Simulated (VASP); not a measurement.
Here is a VASP 6.6.1 calculation.

Contents of INCAR:

```
SYSTEM = Li
PREC = Accurate
ENCUT = 600
EDIFF = 1E-6
ISMEAR = -1
SIGMA = 0.05
LREAL = .FALSE.
LASPH = .TRUE.
NELM = 80
ALGO = Normal
ISIF = 3
LWAVE = .FALSE.
LCHARG = .FALSE.
GGA = PS
IBRION = 2
NSW = 32
EDIFFG = -0.005
PSTRESS = 80.0
```

KPOINTS

```
Automatic mesh
0
G
  8 8 12
  0 0 0
```

File POSCAR:

```
Li
1.0
    4.4115163970      0.0000000000      0.0000000000
   -2.2057581985      3.8204852690      0.0000000000
    0.0000000000      0.0000000000      2.5727429705
Li
3
Direct
    0.0000000000      0.0000000000      0.0000000000
    0.3333333333      0.6666666667      0.5000000000
    0.6666666667      0.3333333333      0.5000000000
```

Potentials or basis: VASP PAW PBE potentials, release 64 (Li_sv).

The run is started by

```console
$ cat potpaw_PBE.64/Li_sv/POTCAR > POTCAR
$ mpirun -np 1 vasp_std > vasp.out
```

Q: What does it give for the relaxed volume?

A: 14.38 Å³/atom.

Q: Predict the band gap on the k mesh.

A: None (metal or under the smearing width).

Q: Predict the space group after relaxing (to 0.05 Å).

A: P6/mmm (No. 191).

Q: Estimate the relaxed cell.

A: a = 4.404 Å, b = 4.404 Å, c = 2.568 Å, α = 90.00°, β = 90.00°, γ = 120.00°.

The path:
| step | energy change (eV) | largest force (eV/Å) | pressure (GPa) | volume (Å³) |
| --- | --- | --- | --- | --- |
| 1 | 0.0000 | 0.0000 | 7.85 | 43.36 |
| 2 | 0.0041 | 0.0000 | 7.88 | 43.28 |
| 3 | 0.0167 | 0.0000 | 8.09 | 43.03 |
| 4 | 0.0113 | 0.0000 | 7.99 | 43.13 |

Caveat: the cutoff is under 1.25 times the usual one of these potentials, so pressure, stress and relaxed cells hold a basis-set (Pulay) error; the cell is relaxed towards a set pressure, so the enthalpy falls and the energy may rise; the PAW data sets were made with another functional, which shifts forces and pressure a little.

Cost: the PBEsol cell relaxation behind this (3 atoms in its input) took 20 s on one MPI rank of Intel Xeon 6975P-C (Granite Rapids). The host was shared with other jobs, which can slow a run.
